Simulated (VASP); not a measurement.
A convergence study with VASP on Li$_{2}$Se (antifluorite): one setting is varied, all else stays as given below, so the limit is that of these other settings. The cell's lengths are 1 % over those of the tabulated start and one atom is moved, so it is off equilibrium.

```
CELL_PARAMETERS angstrom
      0.00000     3.03000     3.03000
      3.03000     0.00000     3.03000
      3.03000     3.03000     0.00000
ATOMIC_POSITIONS crystal
  Li 0.25000 0.25000 0.25000
  Li 0.75000 0.75000 0.75000
  Se 0.99000 0.01000 0.01000
```

Calculation: PBE GGA, VASP's PBE PAW potentials (set 64) (plane waves; VASP 6.6.1). The tightest run used: 1000 eV cut-off, 7×7×7 Γ-centred mesh, Gaussian smearing of 0.050 eV, potentials Li_sv Se.

The reference is ENCUT = 1000, which took about 50 core-seconds. The timings are rough (shared machines, no repeats); factors under 2 mean little.

**Question.** Of the settings ENCUT = 250; ENCUT = 300; ENCUT = 350; ENCUT = 400; ENCUT = 450; ENCUT = 500; ENCUT = 550; ENCUT = 600; ENCUT = 650; ENCUT = 700; ENCUT = 750; ENCUT = 800; ENCUT = 850; ENCUT = 1000, which is the lowest that keeps the difference from the reference in the stress, largest component (GPa) within 0.2 from there on, and what does it cost?

**Answer.** ENCUT = 500; its cost over the reference is about 1/3.
```
setting       difference in the stress, largest component (GPa)  cost over the reference
------------  -------------------------------------------------  -----------------------
ENCUT = 250                                                3.72                about 1/8
ENCUT = 300                                                4.09                about 1/7
ENCUT = 350                                                3.33                about 1/5
ENCUT = 400                                                1.74                about 1/5
ENCUT = 450                                                0.54                about 1/4
ENCUT = 500                                                0.06                about 1/3
ENCUT = 550                                                0.00                about 1/2
ENCUT = 600                                                0.05                about 1/2
ENCUT = 650                                                0.09                about 1/2
ENCUT = 700                                                0.08     within a factor of 2
ENCUT = 750                                                0.05     within a factor of 2
ENCUT = 800                                                0.02     within a factor of 2
ENCUT = 850                                                0.00     within a factor of 2
ENCUT = 1000                                               0.00                reference
```

Left out are rungs that failed or repeat a setting and relaxations that didn't move; long series are thinned to 24 rows.

The compound is Li2Se in the antifluorite structure. The cell was not relaxed at this level, it is distorted from the ideal structure.
